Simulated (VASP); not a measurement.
Method: PBEsol GGA, VASP's PBE PAW potentials (set 64) (plane waves; VASP).

VASP input:

KPOINTS:
```
Automatic mesh
0
Gamma
7 7 7
0 0 0
```

INCAR:
```
ALGO = Normal
EDIFF = 1E-6
EDIFFG = -0.01
ENCUT = 400
GGA = PS
IBRION = 2
ISIF = 3
ISMEAR = -1
LASPH = T
LCHARG = F
LREAL = F
LWAVE = F
NELM = 100
NSW = 50
PREC = Accurate
SIGMA = 0.05
SYSTEM = Li2S
```

**POSCAR**
```
Li2S
1
    0.0000000000     2.8608580000     2.8608580000
    2.8608580000     0.0000000000     2.8608580000
    2.8608580000     2.8608580000     0.0000000000
Li S
2 1
Direct
  0.2500000000   0.2500000000   0.2500000000
  0.7500000000   0.7500000000   0.7500000000
  0.0000000000   0.0000000000   0.0000000000
```

POTCAR, in this order: Li_sv S (PBE.64 set). Program: vasp_std.

At this cut-off the stress carries a Pulay error, which pulls relaxed volumes low. Energy and stress use the plane-wave basis of the starting cell.

Problem. Predict the energy per atom (σ→0), volume per atom.

Solution. 
```yaml
energy per atom (σ→0): -4.154 eV/atom
volume_per_atom: 14.57 Å³/atom
```

**OSZICAR**
```
...
       N       E                     dE             d eps       ncg     rms          rms(c)
DAV:   1    -0.124772370967E+02   -0.18311E-01   -0.28885E-01   402   0.381E+00    0.927E-01
DAV:   2    -0.124643301095E+02    0.12907E-01   -0.46800E-02   512   0.160E+00    0.398E-01
DAV:   3    -0.124624079142E+02    0.19222E-02   -0.71338E-03   408   0.500E-01    0.222E-01
DAV:   4    -0.124623061889E+02    0.10173E-03   -0.35457E-04   614   0.140E-01    0.106E-01
DAV:   5    -0.124622906092E+02    0.15580E-04   -0.99421E-05   714   0.763E-02    0.407E-02
DAV:   6    -0.124622898719E+02    0.73735E-06   -0.69721E-06   440   0.262E-02
   3 F= -.12462290E+02 E0= -.12462290E+02  d E =-.346612E-01
```

The structure is a typed Li2S crystal. This run relaxes it. Symmetry was kept, so distortions that lower it aren't found. The run is one of a series of settings (EDIFFG = -0.01, IBRION = 2, ISIF = 3, NSW = 50 against the base run), some of them coarse on purpose.
